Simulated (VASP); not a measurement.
Level of theory: r2SCAN meta-GGA, VASP's PBE PAW potentials (set 64) (plane waves; VASP).

A VASP calculation is set up with these files.

INCAR:
```
LWAVE=.False.
ISPIN=2   # spin-polarised
SIGMA=0.1   # width (eV)
IBRION=2   # conjugate gradients
EDIFFG=-0.01
LASPH=.True.
ALGO=Normal
LORBIT=10
LMIXTAU=.True.
LMAXMIX=4   # l cut-off of mixed one-centre charges
ISMEAR=1   # Methfessel-Paxton
LREAL=.False.   # projection in real space or not
ISIF=3
NSW=60   # most ionic steps
PREC=Accurate
METAGGA=R2SCAN
ENCUT=400
SYSTEM=Pd
EDIFF=1E-6   # SCF stop (eV)
LCHARG=.False.
NELM=100   # most electronic steps
```

KPOINTS:
```
Automatic mesh
0
Gamma
14 14 7
0 0 0
```

POSCAR:
```
Pd
1
    2.7836700000     0.0000000000     0.0000000000
   -1.3918350000     2.4107290000     0.0000000000
    0.0000000000     0.0000000000     4.6288900000
Pd
2
Direct
  0.6666670000   0.3333330000   0.7500000000
  0.3333330000   0.6666670000   0.2500000000
```

POTCAR, in this order: Pd (PBE.64 set). Program: vasp_std. The INCAR's line for the spin-polarised start is left out here.

Energy and stress use the plane-wave basis of the starting cell. The run has a spin-polarised start.

Question: What does the run give for the energy per atom (σ→0), cell moment, volume per atom, band gap (on the k-mesh)?

Answer: 
| Item | Value |
|---|---|
| energy per atom (σ→0) | -22.928 eV/atom |
| cell moment | 0.91 μB |
| band gap (on the k-mesh) | none (metal, semimetal or under 0.01 eV) |
| volume per atom | 15.06 Å³/atom |

File OSZICAR:
```
...
       N       E                     dE             d eps       ncg     rms          rms(c)
DAV:   1    -0.458569422767E+02   -0.14274E-03   -0.78737E-03  5688   0.784E-01    0.670E-02
DAV:   2    -0.458567939706E+02    0.14831E-03   -0.95350E-05  5796   0.105E-01    0.318E-02
DAV:   3    -0.458568144660E+02   -0.20495E-04   -0.62142E-05  5700   0.700E-02    0.138E-02
DAV:   4    -0.458568126914E+02    0.17745E-05   -0.43681E-06  5618   0.222E-02    0.727E-03
DAV:   5    -0.458568175216E+02   -0.48301E-05   -0.39746E-07  2778   0.758E-03    0.408E-03
DAV:   6    -0.458568165953E+02    0.92628E-06   -0.56124E-07  2832   0.659E-03
   6 F= -.45856817E+02 E0= -.45856131E+02  d E =-.113510E-03  mag=     0.9056
```

The structure comes from a computed database's Pd entry (P6_3/mmc); how it stands against other phases isn't given here. This run relaxes it. Symmetry was kept, so distortions that lower it aren't found.
